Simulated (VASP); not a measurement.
These are PBE GGA, VASP's PBE PAW potentials (set 64) (plane waves; VASP) values and carry that method's errors.

VASP input:

**INCAR**
```
! general
SYSTEM     = C62N
PREC       = Normal
ENCUT      = 400
LREAL      = Auto
LASPH      = .TRUE.
ISYM       = 0

! electronic loop
EDIFF      = 1E-6
NELM       = 100
NELMIN     = 4
ALGO       = Fast

! smearing
ISMEAR     = 0
SIGMA      = 0.05

! functional
GGA        = PE

! spin
ISPIN      = 2
MAGMOM     = 63*0.0476
NUPDOWN    = 3

! output
LWAVE      = .TRUE.
LCHARG     = .FALSE.
LORBIT     = 11

! other
LHYPERFINE = .TRUE.
```

File KPOINTS:
```
Automatic mesh
0
Gamma
1 1 1
0 0 0
```

POSCAR:
```
C62N
14.293110
  0.5000000111   0.0000000000   0.0000000000
  0.0000000000   0.5000000111   0.0000000000
  0.0000000000   0.0000000000   0.5000000111
C N
62 1
direct
  0.5000887068   0.9993053450   0.9985453555
  0.6253063910   0.1257936183   0.1250873300
  0.7498655314   0.2505717921   0.9998974411
  0.8746336112   0.3750431722   0.1250984430
  0.7498980150   0.0006159369   0.2498508484
  0.8747193811   0.1257239974   0.3743758580
  0.9999180002   0.0005105250   0.9998545979
  0.1251168300   0.1250364509   0.1244082966
  0.2490388001   0.2504954398   0.9982632115
  0.3767155763   0.3736862040   0.1253354454
  0.5010128616   0.4994503809   0.0003973846
  0.6267407623   0.6237071836   0.1253137250
  0.7499591300   0.7513923204   0.9982487278
  0.8753041116   0.8752847130   0.1243770581
  0.2489872749   0.9989477302   0.2497752191
  0.3767398553   0.1261046991   0.3729726649
  0.4881921726   0.2377936449   0.2370598325
  0.7626266463   0.5121435253   0.2370472253
  0.8743352625   0.6236768329   0.3729725771
  0.5010947261   0.0012178018   0.4987077458
  0.6268839369   0.1261138488   0.6229574734
  0.7629040538   0.2376872631   0.5114993261
  0.8744116539   0.3736284709   0.6230220554
  0.7500601244   0.9989646804   0.7507870016
  0.8753534716   0.1250568570   0.8746947799
  0.0011162349   0.5003378448   0.9985598092
  0.1262453867   0.6250030131   0.1253221001
  0.2503054102   0.7501138015   0.0002440804
  0.3753599215   0.8741327125   0.1252777747
  0.9998197047   0.2505680658   0.2498747244
  0.1253049595   0.3750533541   0.3743292460
  0.2518004613   0.4987829440   0.2513034109
  0.3763479615   0.6241384387   0.3781698967
  0.5017128359   0.7486057042   0.2512709601
  0.6253768091   0.8751629686   0.3743028305
  0.0012585056   0.9992572679   0.4997208322
  0.1264144015   0.1260401263   0.6243962708
  0.2518800954   0.2521314729   0.4980351980
  0.3764074953   0.3790627485   0.6232411465
  0.6213941997   0.6240730586   0.6232247945
  0.7484045197   0.7486409664   0.4979726554
  0.8744321253   0.8740892177   0.6243279261
  0.2503664343   0.0010119327   0.7494026975
  0.3754498758   0.1260817777   0.8733145599
  0.5017826541   0.2521716614   0.7477715477
  0.6253526438   0.3750582945   0.8743992426
  0.7483549113   0.4987321178   0.7477401834
  0.8743675314   0.6250176705   0.8733212450
  0.0014313326   0.7513975249   0.2497849264
  0.1255569188   0.8748478424   0.3742426187
  0.9993353242   0.4994356494   0.4987458404
  0.1243069470   0.6251262156   0.6244073536
  0.2491216272   0.7514239622   0.5004996003
  0.3753426493   0.8762439028   0.6244173241
  0.0015254783   0.2504088997   0.7508295619
  0.1255461509   0.3749129209   0.8742016567
  0.2490776491   0.5012603282   0.7506600999
  0.3753301160   0.6251060404   0.8754477937
  0.4992232229   0.7513921302   0.7506306801
  0.6255235359   0.8748794118   0.8741754622
  0.9995053516   0.7501164495   0.7493690079
  0.1251791440   0.8752760269   0.8745251137
  0.4903415869   0.5101831009   0.5092462045
```

POTCAR, in this order: C N (PBE.64 set). Program: vasp_gam. Read from the step before: WAVECAR.

Output

File OSZICAR:
```
       N       E                     dE             d eps       ncg     rms          rms(c)
DAV:   1    -0.560957766726E+03   -0.56096E+03   -0.11208E-05   784   0.832E-03    0.241E-03
RMM:   2    -0.560957766591E+03    0.13481E-06   -0.12550E-06   405   0.281E-03    0.113E-03
RMM:   3    -0.560957766608E+03   -0.17275E-07   -0.43839E-07   439   0.153E-03    0.572E-04
RMM:   4    -0.560957766613E+03   -0.48040E-08   -0.83633E-08   357   0.743E-04
   1 F= -.56095777E+03 E0= -.56095777E+03  d E =-.261405E-12  mag=     3.0000
```

**OUTCAR**
```
------------------------ aborting loop because EDIFF is reached ----------------------------------------
  FORCE on cell =-STRESS in cart. coord.  units (eV):
  Direction    XX          YY          ZZ          XY          YZ          ZX
  --------------------------------------------------------------------------------------
  Total       -3.2850833     -3.2737630     -3.3202797     -0.8059326      0.7816101     -0.7288893
  in kB      -14.4200482    -14.3703572    -14.5745450     -3.5376840      3.4309193     -3.1994983
  external PRESSURE =     -14.4549835 kB  Pullay stress =       0.0000000 kB
  volume of cell :      365.00
      direct lattice vectors                 reciprocal lattice vectors
     7.146555159  0.000000000  0.000000000     0.139927556  0.000000000  0.000000000
     0.000000000  7.146555159  0.000000000     0.000000000  0.139927556  0.000000000
     0.000000000  0.000000000  7.146555159     0.000000000  0.000000000  0.139927556
 POSITION                                       TOTAL-FORCE (eV/Angst)
 -----------------------------------------------------------------------------------
      3.57391      7.14159      7.13616        -0.000616      0.000466     -0.003313
      4.46879      0.89899      0.89394         0.009140      0.002513      0.000115
      5.35896      1.79073      7.14582        -0.005891     -0.000930      0.004771
      6.25062      2.68027      0.89402        -0.003745      0.007475     -0.004434
      5.35919      0.00440      1.78557        -0.008704      0.005239     -0.004213
      6.25123      0.89849      2.67550         0.006541      0.005810      0.006034
      7.14597      0.00365      7.14552        -0.008537      0.004745      0.003535
      0.89415      0.89358      0.88909        -0.001696      0.019201      0.003029
      1.77977      1.79018      7.13414        -0.004050     -0.007173      0.001049
      2.69222      2.67057      0.89572        -0.003473      0.006215      0.007639
      3.58052      3.56935      0.00284        -0.004496     -0.005223      0.004601
      4.47904      4.45736      0.89556         0.009228     -0.001899      0.010008
      5.35962      5.36987      7.13404        -0.005563      0.004606     -0.001551
      6.25541      6.25527      0.88887         0.007324      0.005470      0.009965
      1.77940      7.13904      1.78503         0.002088      0.006660      0.005553
      2.69239      0.90121      2.66547        -0.004351      0.004819     -0.000015
      3.48889      1.69941      1.69416         0.008834     -0.007312     -0.007024
      5.45015      3.66006      1.69407         0.006751      0.006223      0.000270
      6.24849      4.45714      2.66547        -0.002080      0.004552     -0.003832
      3.58110      0.00870      3.56404        -0.014740     -0.006880      0.004029
      4.48006      0.90128      4.45200        -0.001197      0.004475      0.009628
      5.45214      1.69865      3.65546        -0.024304     -0.001600      0.002332
      6.24903      2.67016      4.45246         0.006232      0.005736     -0.002398
      5.36035      7.13916      5.36554        -0.021871      0.000170     -0.010860
      6.25576      0.89373      6.25105         0.001185      0.008285     -0.001238
      0.00798      3.57569      7.13626        -0.002973     -0.005631     -0.001928
      0.90222      4.46662      0.89562         0.010399      0.013838     -0.005440
      1.78882      5.36073      0.00174         0.000752     -0.002648     -0.009242
      2.68253      6.24704      0.89530         0.005307     -0.003043      0.005617
      7.14527      1.79070      1.78574         0.005498     -0.007845     -0.007297
      0.89550      2.68034      2.67516        -0.002635      0.003804      0.005671
      1.79951      3.56458      1.79595         0.010018     -0.011225     -0.000265
      2.68959      4.46044      2.70261         0.013069     -0.012800      0.013881
      3.58552      5.34995      1.79572        -0.004949      0.003487      0.001568
      4.46929      6.25440      2.67498         0.009318      0.000251      0.002224
      0.00899      7.14125      3.57128        -0.010567      0.001171     -0.018040
      0.90343      0.90075      4.46228        -0.003002      0.010270     -0.010732
      1.80007      1.80187      3.55924         0.004251     -0.013847     -0.008827
      2.69002      2.70899      4.45403         0.010384      0.002577      0.005548
      4.44083      4.45997      4.45391         0.012482     -0.001202      0.001990
      5.34851      5.35020      3.55879        -0.009530     -0.014421      0.000481
      6.24918      6.24673      4.46179         0.004569      0.006797      0.007150
      1.78926      0.00723      5.35565         0.004054     -0.011138     -0.002093
      2.68317      0.90105      6.24119         0.001128      0.008001      0.004115
      3.58602      1.80216      5.34399        -0.009578     -0.019854      0.000142
      4.46912      2.68037      6.24894         0.017503      0.007491     -0.003879
      5.34816      3.56422      5.34377        -0.000684     -0.004587      0.014168
      6.24872      4.46672      6.24124         0.002594      0.002385      0.000181
      0.01023      5.36990      1.78510        -0.005920      0.000980      0.001480
      0.89730      6.25215      2.67455         0.003505      0.003677     -0.002158
      7.14181      3.56924      3.56431        -0.008499     -0.002388     -0.003193
      0.88837      4.46750      4.46236        -0.003085      0.002278     -0.001272
      1.78036      5.37009      3.57685        -0.004753     -0.008316      0.002012
      2.68241      6.26213      4.46243         0.008769     -0.003303     -0.006790
      0.01090      1.78956      5.36584        -0.011700      0.014426     -0.013762
      0.89722      2.67934      6.24753         0.008386      0.000632      0.000009
      1.78005      3.58228      5.36463         0.003765     -0.005494     -0.007915
      2.68232      4.46735      6.25644        -0.003661      0.007352      0.003692
      3.56773      5.36987      5.36442        -0.004527     -0.001451     -0.002322
      4.47034      6.25237      6.24734         0.003787     -0.002372     -0.001045
      7.14302      5.36075      5.35541        -0.001072     -0.005411     -0.000637
      0.89460      6.25521      6.24984         0.002188     -0.004033      0.008434
      3.50425      3.64605      3.63936         0.003401     -0.020051     -0.005204
 -----------------------------------------------------------------------------------
    total drift:                               -0.013435      0.008788      0.023299
  FREE ENERGIE OF THE ION-ELECTRON SYSTEM (eV)
  ---------------------------------------------------
  free  energy   TOTEN  =      -560.9577666130 eV

  energy  without entropy=     -560.9577666130  energy(sigma->0) =     -560.95776661

 total charge

# of ion       s       p       d       tot
------------------------------------------
    1        0.828   1.742   0.000   2.570
    2        0.828   1.761   0.000   2.589
    3        0.826   1.756   0.000   2.581
    4        0.828   1.761   0.000   2.589
    5        0.826   1.756   0.000   2.581
    6        0.828   1.762   0.000   2.590
    7        0.827   1.759   0.000   2.586
    8        0.825   1.756   0.000   2.581
    9        0.830   1.750   0.000   2.580
   10        0.827   1.765   0.000   2.592
   11        0.825   1.755   0.000   2.580
   12        0.827   1.765   0.000   2.592
   13        0.830   1.750   0.000   2.580
   14        0.825   1.756   0.000   2.581
   15        0.830   1.750   0.000   2.580
   16        0.827   1.765   0.000   2.592
   17        0.843   1.741   0.000   2.584
   18        0.843   1.741   0.000   2.584
   19        0.827   1.764   0.000   2.592
   20        0.825   1.755   0.000   2.580
   21        0.827   1.764   0.000   2.592
...
```
(Selected blocks of OUTCAR.)

At this cut-off the stress carries a Pulay error, which pulls relaxed volumes low.  The supercell is sampled at Γ alone, which is coarse: total energies, pressure and levels can be off, energies of defects by several tenths of an eV.

The cell is a supercell with a defect, built from C (diamond): N_C-vac_C, the neutral nitrogen-vacancy centre. NUPDOWN holds it in the spin quartet (3 μB), an excited state: the ground state of the neutral centre is a doublet.
